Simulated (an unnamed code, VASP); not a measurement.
# Ti9Al44O84 (glassy 29TiO2-71Al2O3 (mol %)) in two plane-wave programs, part 2 of 2

Aim: how closely do two programs agree when they are given the same cell, functional and k mesh? Of the first pair: The structure shown is the start of the unnamed-code relaxation below; VASP solves that cell, so the two are compared at the walk's first step.

VASP 6.6.1 and the unnamed code.

So far. Step 3 (VASP: single point, PBE, start cell, pair 1): The run ends at a pressure of -4.88 GPa, with forces up to 0.34 eV/Å.

**4. Differences**

Known differences besides the potentials themselves: fixed occupations in the unnamed code, narrow Gaussian smearing in VASP; the cutoff is 420 eV in the unnamed code and 520 eV in VASP (PREC = Accurate, projectors in real space). Total energies have different zeros and are not compared.

Forces on 7 of the 137 atoms, those with the largest forces and the largest differences (eV/Å; atoms numbered as in POSCAR):

```
atom         unnamed x, y, z            VASP x, y, z
 Ti3   -0.116, -0.102, 0.301   -0.084, -0.059, 0.209
 O69     0.087, 0.185, 0.383     0.086, 0.185, 0.245
 O77  -0.050, -0.129, -0.279  -0.026, -0.150, -0.164
 O89    0.002, 0.345, -0.216   -0.021, 0.271, -0.119
O124    0.324, 0.021, -0.078    0.228, 0.079, -0.050
O136  -0.173, -0.059, -0.274  -0.185, -0.071, -0.190
O137    -0.322, 0.052, 0.144    -0.308, 0.068, 0.125
```

The forces differ by 24 meV/Å r.m.s., which is 26.5 % of the r.m.s. force of 0.090 eV/Å (both taken over all components).

**5. The unnamed code: relaxation, PBE**

This run makes the geometry at which the two programs are then compared.

The structure compared here is the end of the unnamed-code relaxation.

This is the run of step 2 again, met here at its other cell.

**6. VASP: single point, PBE, relaxed atoms in a fixed cell, pair 2**

The same cell, functional and mesh now go to VASP, with its own data sets.

Contents of INCAR:

```
SYSTEM = Ti9Al44O84
PREC = Accurate
ENCUT = 600
EDIFF = 1E-06
NELM = 120
ISMEAR = 0
SIGMA = 0.01
LREAL = Auto
ALGO = Normal
GGA = PE
NBANDS = 467
LASPH = .TRUE.
LORBIT = 11
LWAVE = .FALSE.
LCHARG = .FALSE.
ISIF = 2
GGA_COMPAT = .FALSE.
EFERMI = MIDGAP
```

Contents of POSCAR:

```
Ti9Al44O84
1.0
   11.9153600000      0.0417700000      0.0577500000
    0.0417700000     11.7208800000      0.2062400000
    0.0577500000      0.2062400000     11.6145500000
Ti Al O
9 44 84
Direct
    0.3669700000      0.7322700000      0.8333800000
    0.0659500000      0.9189600000      0.3691500000
    0.3921400000      0.2085500000      0.3991300000
    0.7961700000      0.5811500000      0.2100800000
    0.0387300000      0.5064700000      0.6467900000
    0.0064700000      0.8077400000      0.8834200000
    0.5898900000      0.2549200000      0.9766900000
    0.4266900000      0.7985600000      0.3783000000
    0.3757500000      0.3752800000      0.6666900000
    0.3424000000      0.9675600000      0.9676300000
    0.8481000000      0.2958200000      0.2947000000
    0.0075300000      0.4648900000      0.1395100000
    0.8569400000      0.2683000000      0.0463700000
    0.6864700000      0.8363900000      0.2802800000
    0.3853300000      0.9945000000      0.1861300000
    0.1097400000      0.2652300000      0.7508000000
    0.0594400000      0.7261800000      0.1530000000
    0.1303800000      0.3117900000      0.0182800000
    0.8371200000      0.7109100000      0.6897500000
    0.5896500000      0.8994000000      0.7362100000
    0.3607700000      0.2694200000      0.1452600000
    0.2574200000      0.5242300000      0.2012400000
    0.8300700000      0.9193700000      0.5108100000
    0.7703100000      0.0675400000      0.6736700000
    0.1407700000      0.7908800000      0.6342900000
    0.6927000000      0.1103900000      0.1616900000
    0.3416600000      0.2253300000      0.8648200000
    0.3987300000      0.4570300000      0.9562500000
    0.9546200000      0.1402900000      0.4351300000
    0.5340200000      0.6311700000      0.2007800000
[... 101 atom lines left out ...]
    0.9879400000      0.3332500000      0.0611300000
    0.6948100000      0.3393000000      0.3299900000
    0.7201900000      0.8320700000      0.4297200000
    0.7296800000      0.3409100000      0.0105900000
    0.7680100000      0.5603200000      0.3636200000
    0.8814700000      0.7924500000      0.5749300000
```

Contents of KPOINTS:

```
Automatic mesh
0
Gamma
1 1 1
0 0 0
```

PAW data sets: Ti_sv, Al and O (PBE family, release 64).

The run is started by

```console
$ export OMP_NUM_THREADS=3
$ mpirun -np 1 vasp_gam
```

Numbers of over 12 decimals in the logs are rounded to 6 here.

The log of the run:

```text
[... set-up lines as in an earlier step ...]
 entering main loop
       N       E                     dE             d eps       ncg     rms          rms(c)
DAV:   1     0.955140315733E+04    0.95514E+04   -0.45632E+05   934   0.186E+03
DAV:   2     0.236986218309E+03   -0.93144E+04   -0.87588E+04  1062   0.473E+02
DAV:   3    -0.114549308447E+04   -0.13825E+04   -0.13580E+04  1073   0.191E+02
DAV:   4    -0.123579359532E+04   -0.90301E+02   -0.89811E+02  1276   0.505E+01
[...]
DAV:  19    -0.104352709686E+04   -0.38090E-05   -0.29151E-05  1052   0.115E-02    0.927E-03
DAV:  20    -0.104352709808E+04   -0.12178E-05   -0.72925E-06  1012   0.653E-03    0.675E-03
DAV:  21    -0.104352709770E+04    0.37859E-06   -0.19074E-06   684   0.386E-03
   1 F= -.10435271E+04 E0= -.10435271E+04  d E =0.000000E+00
```

From OUTCAR (step 6):

```text
  Total      -28.4433482    -32.6099847    -23.0516511     -0.6084907     -1.4136573      2.5418094
  in kB      -28.1043064    -32.2212771    -22.7768778     -0.6012376     -1.3968066      2.5115113
  external PRESSURE =     -27.7008205 kB  Pullay stress =       0.0000000 kB

  FREE ENERGIE OF THE ION-ELECTRON SYSTEM (eV)
  ---------------------------------------------------
  free  energy   TOTEN  =     -1043.5270976987 eV

  energy  without entropy=    -1043.5270976987  energy(sigma->0) =    -1043.52709770

[... 1 part as in an earlier step ...]

[... 2 further parts left out ...]
[key lines of the parts left out:]
E-fermi :   4.4056
```

The run ends at a pressure of -2.77 GPa, with forces up to 0.14 eV/Å.

**7. Comparison**

What differs besides the data sets and the points named for the pairs above, as far as they apply: the cutoff is 420 eV in the unnamed code and 600 eV in VASP (PREC = Accurate, projectors in real space). Total energies have different zeros and are not compared.

Both answers:

```
              quantity  unnamed  VASP  difference
        pressure (GPa)   -2.59  -2.77       +0.18
gap on the k mesh (eV)   2.081  2.052      +0.029
```

Forces on 7 of the 137 atoms, those with the largest forces and the largest differences (eV/Å; atoms numbered as in POSCAR):

```
atom        unnamed x, y, z            VASP x, y, z
 Ti3  -0.014, 0.002, -0.003    0.021, 0.045, -0.092
 Ti6    0.005, 0.004, 0.006   -0.056, 0.088, -0.061
 Ti7  0.007, -0.012, -0.018    0.002, -0.041, 0.096
 O69   -0.014, 0.005, 0.003  -0.011, -0.001, -0.139
 O89  -0.008, -0.006, 0.003   -0.030, -0.075, 0.098
O124  -0.006, 0.003, -0.002    -0.092, 0.052, 0.023
O126  0.019, -0.003, -0.007   0.014, -0.084, -0.071
```

The forces differ by 25 meV/Å r.m.s., where the r.m.s. force is 0.007 eV/Å in the unnamed code and 0.025 eV/Å in VASP: the atoms lie near their places of rest in the unnamed code, so a percentage would say little (all taken over all components). A gap on the mesh is an upper bound, since the band edges may lie between its points.

**8. Outcome**

* r.m.s. force difference (single point, PBE, start cell, pair 1): 24 meV/Å
* r.m.s. force difference (single point, PBE, relaxed atoms in a fixed cell, pair 2): 25 meV/Å

What this shows: The r.m.s. force difference is 25 meV/Å (single point, PBE, relaxed atoms in a fixed cell, pair 2), beyond the 12 meV/Å picked in this series as the mark of a large difference. What causes the difference of the single point, PBE, start cell, pair 1 pair stays open here. What causes the difference of the single point, PBE, relaxed atoms in a fixed cell, pair 2 pair stays open here. Such differences can come from data sets, numerical settings and the points named under the comparisons, not from the functional's error against experiment.

[Lines on the potential files, build, host, timing and source positions are cut from VASP's logs without a mark.]

[Logs are printed without paths, hosts, clocks, repeated set-up lines and the standing remarks that a program may print on its own settings, such as how far it seeks lower states.]

[Hosts, paths, dates, database ids (printed as entryN), source tags and the programs' standing remarks are cut or masked in the printed files.]

[VASP runs that did not converge can be left out without a line of their own.]
